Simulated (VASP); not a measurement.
A convergence study with VASP on MoS2 (atoms displaced from the space group 194 structure): one setting is varied, all else stays as given below, so the limit is that of these other settings. The cell's lengths are 1 % over those of the tabulated start and one atom is moved, so it is off equilibrium.

```xyz
6
Lattice="1.5958 -2.7640 0.0000 1.5958 2.7640 0.0000 0.0000 0.0000 12.4230" Properties=species:S:1:pos:R:3 pbc="T T T"
Mo     1.5958     0.9213     3.1057
Mo     1.5958    -0.9213     9.3172
S      1.5958     0.9213    10.9198
S      1.5958    -0.9213     4.7083
S      1.5958    -0.9213     1.5032
S      1.6564     0.9213     7.7147
```

The numbers are results of LDA (Ceperley-Alder, Perdew-Zunger), VASP's LDA PAW potentials (set 64) (plane waves; VASP), not measurements. The tightest run used: 1000 eV cut-off, 9×9×2 Γ-centred mesh, Gaussian smearing of 0.050 eV, potentials Mo_sv S.

Gaps are read on the run's mesh, which can miss a band edge.

| setting | E (eV/atom) | pressure (GPa) | largest force (eV/Å) | gap on the mesh (eV) | plane waves |
|---|---|---|---|---|---|
| ENCUT = 150 | -7.0971 | -162.85 | 1.768 | 0.953 | 492 |
| ENCUT = 250 | -8.0995 | -13.19 | 1.256 | 0.889 | 998 |
| ENCUT = 350 | -8.1101 | -10.90 | 1.283 | 0.887 | 1659 |

Task: These are the cheaper rows. Estimate the results at ENCUT = 1000, and how far the last row shown lies from them.

Result: 
```tsv
quantity	tightest run	last row shown is off by
E (eV/atom)	-8.1112	0.0011
pressure (GPa)	-10.48	-0.42
largest force (eV/Å)	1.288	-0.005
gap on the mesh (eV)	0.887	0.000
```

The compound is MoS2 in the 2H layered structure. The cell was not relaxed at this level, atoms are displaced from their ideal sites.
